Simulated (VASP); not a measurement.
OSZICAR of a VASP run on Pb (fcc):

File OSZICAR:
```
       N       E                     dE             d eps       ncg     rms          rms(c)
DAV:   1     0.101561432104E+03    0.10156E+03   -0.72322E+03  1865   0.152E+03
DAV:   2     0.335363015219E+00   -0.10123E+03   -0.99171E+02  1893   0.332E+02
DAV:   3    -0.381859498698E+01   -0.41540E+01   -0.41269E+01  2156   0.800E+01
DAV:   4    -0.390777509702E+01   -0.89180E-01   -0.89160E-01  2213   0.121E+01
DAV:   5    -0.391167420445E+01   -0.38991E-02   -0.38989E-02  2336   0.234E+00    0.783E-01
DAV:   6    -0.389223219106E+01    0.19442E-01   -0.25448E-02  2234   0.338E+00    0.361E-01
DAV:   7    -0.388667760853E+01    0.55546E-02   -0.10430E-02  2193   0.201E+00    0.919E-02
DAV:   8    -0.388623416411E+01    0.44344E-03   -0.46530E-04  2703   0.431E-01    0.856E-03
DAV:   9    -0.388623072538E+01    0.34387E-05   -0.74288E-06  2239   0.563E-02    0.457E-03
DAV:  10    -0.388622967778E+01    0.10476E-05   -0.32473E-07  1212   0.906E-03    0.132E-04
DAV:  11    -0.388622968229E+01   -0.45102E-08   -0.54598E-08  1089   0.443E-03
   1 F= -.65261818E+00 E0= -.65233822E+00  d E =-.652618E+00
       N       E                     dE             d eps       ncg     rms          rms(c)
DAV:   1    -0.141447510948E+02   -0.10259E+02   -0.24268E+02  2139   0.290E+02    0.187E+01
DAV:   2    -0.390058090534E+01    0.10244E+02   -0.21490E+01  2142   0.153E+02    0.554E+00
DAV:   3    -0.296973918511E+01    0.93084E+00   -0.33926E+00  2396   0.491E+01    0.671E-01
DAV:   4    -0.298403037352E+01   -0.14291E-01   -0.13868E-01  2588   0.513E+00    0.275E-01
DAV:   5    -0.299433735157E+01   -0.10307E-01   -0.20841E-02  2018   0.171E+00    0.108E-01
DAV:   6    -0.299423989772E+01    0.97454E-04   -0.26664E-03  2691   0.132E+00    0.172E-02
DAV:   7    -0.299426367078E+01   -0.23773E-04   -0.13718E-04  2033   0.147E-01    0.592E-03
DAV:   8    -0.299426366228E+01    0.85029E-08   -0.52003E-06  2193   0.496E-02
   2 F= -.46399351E+00 E0= -.46418574E+00  d E =0.188625E+00
       N       E                     dE             d eps       ncg     rms          rms(c)
DAV:   1    -0.753053424850E+01   -0.45363E+01   -0.13494E+02  2181   0.333E+02    0.103E+01
DAV:   2    -0.425419859334E+01    0.32763E+01   -0.76179E+00  2174   0.603E+01    0.381E+00
DAV:   3    -0.369513875926E+01    0.55906E+00   -0.23436E+00  2594   0.334E+01    0.423E-01
DAV:   4    -0.369237048192E+01    0.27683E-02   -0.43407E-02  2487   0.307E+00    0.179E-01
DAV:   5    -0.369377044100E+01   -0.14000E-02   -0.18013E-02  2038   0.154E+00    0.107E-01
DAV:   6    -0.369177024581E+01    0.20002E-02   -0.32141E-03  2047   0.789E-01    0.210E-02
DAV:   7    -0.369173356923E+01    0.36677E-04   -0.18093E-04  2048   0.225E-01    0.327E-03
DAV:   8    -0.369173152745E+01    0.20418E-05   -0.45220E-06  2130   0.312E-02    0.138E-03
DAV:   9    -0.369173129184E+01    0.23562E-06   -0.14676E-07  1074   0.681E-03
   3 F= -.72778750E+00 E0= -.72753480E+00  d E =-.751693E-01
       N       E                     dE             d eps       ncg     rms          rms(c)
DAV:   1    -0.368573976247E+01    0.59918E-02   -0.27488E-02  2172   0.399E+00    0.162E-01
DAV:   2    -0.368490497777E+01    0.83478E-03   -0.16146E-03  2145   0.978E-01    0.567E-02
DAV:   3    -0.368478887896E+01    0.11610E-03   -0.45038E-04  2466   0.494E-01    0.438E-03
DAV:   4    -0.368479000157E+01   -0.11226E-05   -0.59281E-06  1949   0.287E-02    0.257E-03
DAV:   5    -0.368479184898E+01   -0.18474E-05   -0.25712E-06  1929   0.147E-02    0.125E-03
DAV:   6    -0.368479184621E+01    0.27710E-08   -0.93951E-08   957   0.612E-03
   4 F= -.72786886E+00 E0= -.72761771E+00  d E =-.752507E-01
```

Problem. Which electronic solver shows in the log?

Solution. It is blocked Davidson (ALGO = Normal, or the opening steps of other solvers). The INCAR had ALGO = Normal.

Problem. Can the final energy be trusted as converged?

Solution. The calculation finished and met its thresholds. It stopped with EDIFF = 1E-6, NELM = 100, NSW = 40 and EDIFFG = -0.02 after 4 ionic steps (PBEsol GGA, plane waves, VASP's PBE PAW potentials (set 64)). Energy and stress use the plane-wave basis of the starting cell.

The compound is Pb in the fcc structure. This run relaxes it under an external pressure of 20 GPa. Symmetry was kept, so distortions that lower it aren't found.
